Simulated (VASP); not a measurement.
VASP runs on TiS2 (1T layered) share one base input (PBE GGA, plane waves, VASP's PBE PAW potentials (set 64)) and change the settings named in each case.

File POSCAR:
```
TiS2
3.410
  0.5000000000  -0.8660255132   0.0000000000
  0.5000000000   0.8660255132   0.0000000000
  0.0000000000   0.0000000000   1.6715542522
Ti S
1 2
Cart
  0.0000000000   0.0000000000   0.0000000000
  0.5000000000   0.2886757484   0.4178885630
  0.5000000000  -0.2886757484   1.2536656891
```

INCAR:
```
NELM = 100   ! most electronic steps
LCHARG = .FALSE.
LREAL = .FALSE.   ! projection in real space or not
ISIF = 2   ! forces and stress, cell fixed
ALGO = Normal
ENCUT = 550   ! plane-wave cut-off (eV)
EDIFF = 1E-7
LWAVE = .FALSE.
SYSTEM = TiS2
LASPH = .TRUE.
GGA = PE   ! PBE
SIGMA = 0.1   ! width (eV)
PREC = Accurate
ISMEAR = 1
LMAXMIX = 4   ! l cut-off of mixed one-centre charges
```

KPOINTS:
```
Automatic mesh
0
G
9 9 4
```

POTCAR, in this order: Ti_sv S (PBE.64 set). Program: vasp_std.

| change | P (GPa) | electronic steps |
|---|---|---|
| base run | 0.39 | 17 |
| NBANDS = 13, NEDOS = 601 | 0.40 | 17 |
| NBANDS = 14, NEDOS = 601 | 0.40 | 16 |
| NBANDS = 16, NEDOS = 601 | 0.39 | 17 |
| NBANDS = 20, NEDOS = 601 | 0.41 | 17 |
| NBANDS = 28, NEDOS = 601 | 0.41 | 18 |
| NBANDS = 44, NEDOS = 601 | 0.41 | 17 |
| NBANDS = 76, NEDOS = 601 | 0.40 | 18 |
| NBANDS = 140, NEDOS = 601 | 0.40 | 16 |

The compound is TiS2 in the 1T layered structure. The cell was not relaxed at this level.
